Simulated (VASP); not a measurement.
# ThP (Fm-3m) in VASP: notebook

Runs on ThP. Level: PBE. Tasks: single point.

All numbers are computed with VASP 6.6.1; they aren't measurements. Logs are shortened: lines on timing, memory, paths and dates and some standing lists are left out, and cuts for length are marked.

**1. Starting point**

Symmetry: Fm-3m, No. 225, cubic system. Conventional cell: a = 5.978 Å, b = 5.978 Å, c = 5.978 Å, α = 90.00°, β = 90.00°, γ = 90.00°. Around Th (site symmetry m-3m) lie 6 P at 2.99 Å. Around P (site symmetry m-3m) lie 6 Th at 2.99 Å.

The cell comes from a database or a generator and needn't be the stable form of this composition.

**2. Single point, PBE**

Input file INCAR:

```
SYSTEM = ThP
PREC = Accurate
ENCUT = 520
EDIFF = 1E-6
ISMEAR = 0
SIGMA = 0.05
LREAL = .FALSE.
LASPH = .TRUE.
NELM = 80
ALGO = Fast
ISIF = 2
LWAVE = .FALSE.
LCHARG = .FALSE.
GGA = PE
NBANDS = 16
```

Input file KPOINTS:

```
Automatic mesh
0
G
  10 10 10
  0 0 0
```

Input file POSCAR:

```
ThP
1.0
    0.0000000000      2.9892092330      2.9892092330
    2.9892092330      0.0000000000      2.9892092330
    2.9892092330      2.9892092330      0.0000000000
Th P
1 1
Direct
    0.5000000000      0.5000000000      0.5000000000
    0.0000000000      0.0000000000      0.0000000000
```

Potentials or basis: VASP PAW PBE potentials, release 64 (Th, P).

Command:

```
$ cat potpaw_PBE.64/Th/POTCAR potpaw_PBE.64/P/POTCAR > POTCAR
$ mpirun -np 1 vasp_std > vasp.out
```

OUTCAR:

```text
SYSTEM = ThP
   PREC = Accurate
   ENCUT = 520
   EDIFF = 1E-6
   ISMEAR = 0
   LREAL = .FALSE.
   LASPH = .TRUE.
   NELM = 80
   ISIF = 2
   GGA = PE

 ion  position               nearest neighbor table
   1  0.500  0.500  0.500-   2 2.99   2 2.99   2 2.99   2 2.99   2 2.99   2 2.99
   2  0.000  0.000  0.000-   1 2.99   1 2.99   1 2.99   1 2.99   1 2.99   1 2.99

  LATTYP: Found a face centered cubic cell.
 ALAT       =     5.9784184660

  Lattice vectors:

 A1 = (   0.0000000000,   2.9892092330,   2.9892092330)
 A2 = (   2.9892092330,   0.0000000000,   2.9892092330)
 A3 = (   2.9892092330,   2.9892092330,   0.0000000000)

Analysis of symmetry for initial positions (statically):
=====================================================================
 Subroutine PRICEL returns:
 Original cell was already a primitive cell.

 Routine SETGRP: Setting up the symmetry group for a
 face centered cubic supercell.

 Subroutine GETGRP returns: Found 48 space group operations
 (whereof 48 operations were pure point group operations)
 out of a pool of 48 trial point group operations.

The static configuration has the point symmetry O_h .

Analysis of symmetry for dynamics (positions and initial velocities):
=====================================================================
 Subroutine PRICEL returns:
 Original cell was already a primitive cell.

 Routine SETGRP: Setting up the symmetry group for a
 face centered cubic supercell.

 Subroutine GETGRP returns: Found 48 space group operations
 (whereof 48 operations were pure point group operations)
 out of a pool of 48 trial point group operations.

The dynamic configuration has the point symmetry O_h .

 Subroutine INISYM returns: Found 48 space group operations
 (whereof 48 operations are pure point group operations),
 and found     1 'primitive' translations

----------------------------------------------------------------------------------------

                                     Primitive cell

  volume of cell :      53.4194

  direct lattice vectors                    reciprocal lattice vectors
     0.000000000  2.989209233  2.989209233    -0.167268318  0.167268318  0.167268318
     2.989209233  0.000000000  2.989209233     0.167268318 -0.167268318  0.167268318
     2.989209233  2.989209233  0.000000000     0.167268318  0.167268318 -0.167268318

  length of vectors
     4.227380238  4.227380238  4.227380238     0.289717225  0.289717225  0.289717225

  position of ions in fractional coordinates (direct lattice)
     0.500000000  0.500000000  0.500000000
     0.000000000  0.000000000  0.000000000

  ion indices of the primitive-cell ions
   primitive index   ion index
                 1           1
                 2           2

----------------------------------------------------------------------------------------

 KPOINTS: Automatic mesh

Automatic generation of k-mesh.
 Grid dimensions read from file:
 generate k-points for:   10   10   10

 Generating k-lattice:

  Cartesian coordinates                     Fractional coordinates (reciprocal lattice)
    -0.016726832  0.016726832  0.016726832     0.100000000  0.000000000  0.000000000
     0.016726832 -0.016726832  0.016726832     0.000000000  0.100000000  0.000000000
     0.016726832  0.016726832 -0.016726832     0.000000000  0.000000000  0.100000000

  Length of vectors
     0.028971722  0.028971722  0.028971722

  Shift w.r.t. Gamma in fractional coordinates (k-lattice)
     0.000000000  0.000000000  0.000000000

 Subroutine IBZKPT returns following result:
 ===========================================

 Found     47 irreducible k-points:

 Following reciprocal coordinates:
            Coordinates               Weight
  0.000000  0.000000  0.000000      1.000000
  0.100000  0.000000  0.000000      8.000000
  0.200000  0.000000  0.000000      8.000000
  0.300000  0.000000  0.000000      8.000000
  0.400000  0.000000  0.000000      8.000000
  0.500000  0.000000  0.000000      4.000000
[... 16 lines left out ...]
  0.300000  0.300000  0.000000      6.000000
  0.400000  0.300000  0.000000     24.000000
 [... further k-points ...]
   k-points           NKPTS =     47   k-points in BZ     NKDIM =     47   number of bands    NBANDS=     16
   number of dos      NEDOS =    301   number of ions     NIONS =      2
   total plane-waves  NPLWV =  32768
   dimension x,y,z NGX =    32 NGY =   32 NGZ =   32
   dimension x,y,z NGXF=    64 NGYF=   64 NGZF=   64
   ions per type =               1   1
   NGX,Y,Z   is equivalent  to a cutoff of  12.58, 12.58, 12.58 a.u.
   NGXF,Y,Z  is equivalent  to a cutoff of  25.17, 25.17, 25.17 a.u.
 SYSTEM =  ThP
   PREC   = accura    normal or accurate (medium, high low for compatibility)
   ISTART =      0    job   : 0-new  1-cont  2-samecut
   ICHARG =      2    charge: 1-file 2-atom 10-const
   ISPIN  =      1    spin polarized calculation?
   LNONCOLLINEAR =      F non collinear calculations
   LSORBIT =      F    spin-orbit coupling
   LASPH  =      T    aspherical Exc in radial PAW
   ENCUT  =  520.0 eV  38.22 Ry    6.18 a.u.   7.86  7.86  7.86*2*pi/ulx,y,z
   NELM   =     80;   NELMIN=  2; NELMDL= -5     # of ELM steps
   EDIFF  = 0.1E-05   stopping-criterion for ELM
   LREAL  =      F    real-space projection
   EDIFFG = 0.1E-04   stopping-criterion for IOM
   NSW    =      0    number of steps for IOM
   IBRION =     -1    ionic relax: 0-MD 1-quasi-New 2-CG
   NFREE  =      0    steps in history (QN), initial steepest desc. (CG)
   ISIF   =      2    stress and relaxation
   ISYM   =      2    0-nonsym 1-usesym 2-fastsym
   POTIM  = 0.5000    time-step for ionic-motion
   TEBEG  =    0.0;   TEEND  =   0.0 temperature during run
   PSTRESS=    0.0 pullay stress
   NELECT =      17.0000    total number of electrons
   NUPDOWN=      -1.0000    fix difference up-down
   EMIN   =  10.00;   EMAX   =-10.00  energy-range for DOS
   EFERMI =   0.00;   METHOD = LEGACY
   ISMEAR =     0;   SIGMA  =   0.05  broadening in eV -4-tet -1-fermi 0-gaus
   EFERMI_NEDOS =   21; number of points for ismear=-14 and -15
   IALGO  =     68    algorithm
   IMIX   =      4    mixing-type and parameters
     AMIX     =   0.40;   BMIX     =  1.00
     AMIX_MAG =   1.60;   BMIX_MAG =  1.00
  volume/ion in A,a.u.               =      26.71       180.25
  Fermi-wavevector in a.u.,A,eV,Ry     =   1.117699  2.112145 16.997090  1.249251
  Thomas-Fermi vector in A             =   2.254324
   LORBIT       =      0    0 simple, 1 ext, 2 COOP (PROOUT), +10 PAW based schemes
   GGA     = PE    functional components
   LHFCALC =     F    Hartree Fock is set to
   AEXX    =    0.0000 exact exchange contribution
   IVDW    =     0    specifies the selected vdW correction
   LEPSILON=     F    determine dielectric tensor
   LRPA    =     F    only Hartree local field effects (RPA)
 non-spin polarized calculation
 RMM-DIIS sequential band-by-band and
 Gauss-broadening in eV      SIGMA  =   0.05
  energy-cutoff  :      520.00
  volume of cell :       53.42
 maximum number of plane-waves:      1459
   NGX = 15   NGY = 15   NGZ = 15

 number of electron      17.0000000 magnetization

 Free energy of the ion-electron system (eV)
  ---------------------------------------------------
  ext. energy  EPLUGINS =         0.00000000
  ---------------------------------------------------
  free energy    TOTEN  =       -15.90329963 eV

  energy without entropy =      -15.90102065  energy(sigma->0) =      -15.90216014

 E-fermi :   7.0371     XC(G=0): -10.3155

 val. band max:        7.0021323018   @ k =  -0.3000   0.5000   0.2000
 cond. band min:       7.0461738710   @ k =   0.2000   0.0000   0.0000
 fundamental gap:      0.0440415692
 Fermi energy:         7.0370676774

 k-point     1 :       0.0000    0.0000    0.0000
  band No.  band energies     occupation
      1     -32.9498      2.00000
      2     -10.6203      2.00000
      3     -10.6203      2.00000
      4     -10.6203      2.00000
      5      -3.9189      2.00000
      6       5.3160      2.00000
[... 8 lines left out ...]
     15       9.2911      0.00000
     16       9.4366      0.00000

 k-point     2 :       0.1000    0.0000    0.0000
  band No.  band energies     occupation
      1     -32.9471      2.00000
      2     -10.7059      2.00000
      3     -10.6264      2.00000
      4     -10.6264      2.00000
      5      -3.7509      2.00000
      6       4.8413      2.00000
[... 8 lines left out ...]
     15       9.4751      0.00000
     16       9.6711      0.00000

 k-point     3 :       0.2000    0.0000    0.0000
  band No.  band energies     occupation
      1     -32.9401      2.00000
      2     -10.9164      2.00000
      3     -10.6423      2.00000
      4     -10.6423      2.00000
      5      -3.3089      2.00000
      6       3.8967      2.00000
[... 8 lines left out ...]
     15       9.6110      0.00000
     16      11.4205      0.00000

 k-point     4 :       0.3000    0.0000    0.0000
  band No.  band energies     occupation
      1     -32.9313      2.00000
      2     -11.1540      2.00000
      3     -10.6618      2.00000
      4     -10.6618      2.00000
      5      -2.7414      2.00000
      6       2.9589      2.00000
[... 8 lines left out ...]
     15       9.8580      0.00000
     16       9.8584      0.00000

 k-point     5 :       0.4000    0.0000    0.0000
  band No.  band energies     occupation
      1     -32.9242      2.00000
      2     -11.3315      2.00000
      3     -10.6775      2.00000
      4     -10.6775      2.00000
      5      -2.2388      2.00000
      6       2.2519      2.00000
[... 8 lines left out ...]
     15      10.2019      0.00000
     16      10.6965      0.00000

 k-point     6 :       0.5000    0.0000    0.0000
  band No.  band energies     occupation
      1     -32.9215      2.00000
      2     -11.3964      2.00000
      3     -10.6835      2.00000
      4     -10.6835      2.00000
      5      -2.0270      2.00000
      6       1.9761      2.00000
[... 8 lines left out ...]
     15      10.4005      0.00000
     16      10.5255      0.00000

 k-point     7 :       0.1000    0.1000    0.0000
  band No.  band energies     occupation
      1     -32.9462      2.00000
      2     -10.7032      2.00000
      3     -10.6431      2.00000
      4     -10.6431      2.00000
      5      -3.7065      2.00000
      6       4.4411      2.00000
[... 8 lines left out ...]
     15       9.4483      0.00000
     16       9.7583      0.00000

 k-point     8 :       0.2000    0.1000    0.0000
  band No.  band energies     occupation
      1     -32.9406      2.00000
      2     -10.8573      2.00000
      3     -10.6675      2.00000
      4     -10.6539      2.00000
      5      -3.3905      2.00000
      6       3.7809      2.00000
[... 8 lines left out ...]
     15       9.4524      0.00000
     16      10.1686      0.00000

 k-point     9 :       0.3000    0.1000    0.0000
  band No.  band energies     occupation
      1     -32.9325      2.00000
      2     -11.0753      2.00000
      3     -10.6902      2.00000
      4     -10.6726      2.00000
      5      -2.9197      2.00000
      6       3.1252      2.00000
[... 8 lines left out ...]
     15       9.4414      0.00000
     16       9.7519      0.00000
[... 172 lines left out ...]
 k-point    19 :       0.5000    0.2000    0.0000
  band No.  band energies     occupation
      1     -32.9184      2.00000
      2     -11.2664      2.00000
      3     -10.8232      2.00000
      4     -10.7437      2.00000
      5      -2.5348      2.00000
      6       2.8240      2.00000
[... 8 lines left out ...]
     15       9.3830      0.00000
     16      10.8552      0.00000

 k-point    20 :      -0.4000    0.2000    0.0000
  band No.  band energies     occupation
      1     -32.9178      2.00000
      2     -11.2764      2.00000
      3     -10.8604      2.00000
      4     -10.7191      2.00000
      5      -2.4145      2.00000
      6       2.6061      2.00000
[... 8 lines left out ...]
     15       9.3680      0.00000
     16      10.2334      0.00000

 k-point    21 :      -0.3000    0.2000    0.0000
  band No.  band energies     occupation
      1     -32.9216      2.00000
      2     -11.2127      2.00000
      3     -10.8580      2.00000
      4     -10.6845      2.00000
      5      -2.4803      2.00000
      6       2.5917      2.00000
[... 8 lines left out ...]
     15       9.3701      0.00000
     16      10.4671      0.00000

 k-point    22 :      -0.2000    0.2000    0.0000
  band No.  band energies     occupation
      1     -32.9283      2.00000
      2     -11.1110      2.00000
      3     -10.8001      2.00000
      4     -10.6529      2.00000
      5      -2.7297      2.00000
      6       2.8653      2.00000
[... 8 lines left out ...]
     15       9.3935      0.00000
     16      10.2041      0.00000

 k-point    23 :       0.3000    0.3000    0.0000
  band No.  band energies     occupation
      1     -32.9253      2.00000
      2     -11.0634      2.00000
      3     -10.7747      2.00000
      4     -10.7747      2.00000
      5      -3.1113      2.00000
      6       3.3695      2.00000
[... 8 lines left out ...]
     15       9.5144      0.00000
     16      10.7416      0.00000

 k-point    24 :       0.4000    0.3000    0.0000
  band No.  band energies     occupation
      1     -32.9198      2.00000
      2     -11.1401      2.00000
      3     -10.8209      2.00000
      4     -10.7986      2.00000
      5      -3.0772      2.00000
      6       3.6474      2.00000
[... 8 lines left out ...]
     15       9.4566      0.00000
     16      11.1179      0.00000

 [... further k-points ...]

------------------------ aborting loop because EDIFF is reached ----------------------------------------

  FORCE on cell =-STRESS in cart. coord.  units (eV):
  Direction    XX          YY          ZZ          XY          YZ          ZX
  --------------------------------------------------------------------------------------
  -------------------------------------------------------------------------------------
  Total       -2.0237955     -2.0237955     -2.0237955      0.0000000      0.0000000      0.0000000
  in kB      -60.6985431    -60.6985431    -60.6985431      0.0000000      0.0000000      0.0000000
  external PRESSURE =     -60.6985431 kB  Pullay stress =       0.0000000 kB

 VOLUME and BASIS-vectors are now :
 -----------------------------------------------------------------------------
  energy-cutoff  :      520.00
  volume of cell :       53.42
      direct lattice vectors                 reciprocal lattice vectors
     0.000000000  2.989209233  2.989209233    -0.167268318  0.167268318  0.167268318
     2.989209233  0.000000000  2.989209233     0.167268318 -0.167268318  0.167268318
     2.989209233  2.989209233  0.000000000     0.167268318  0.167268318 -0.167268318

 POSITION                                       TOTAL-FORCE (eV/Angst)
 -----------------------------------------------------------------------------------
      2.98921      2.98921      2.98921        -0.000000      0.000000      0.000000
      0.00000      0.00000      0.00000         0.000000      0.000000      0.000000
 -----------------------------------------------------------------------------------
    total drift:                                0.000000     -0.000000      0.000000

  FREE ENERGIE OF THE ION-ELECTRON SYSTEM (eV)
  ---------------------------------------------------
  free  energy   TOTEN  =       -15.9032996309 eV

  energy  without entropy=      -15.9010206541  energy(sigma->0) =      -15.90216014
```

Wall time 59 s (1 thread of Intel Xeon 6975P-C (Granite Rapids), shared host); peak memory 0.21 GiB.

What came out:

* Free energy: -15.9033 eV
* Pressure: -6.1 GPa
* Band gap on the k mesh: none (metal or under the smearing width)

Caveat: spin-orbit coupling is left out, which moves the levels of the heavy elements.

(Continued in part 2 of 2.)
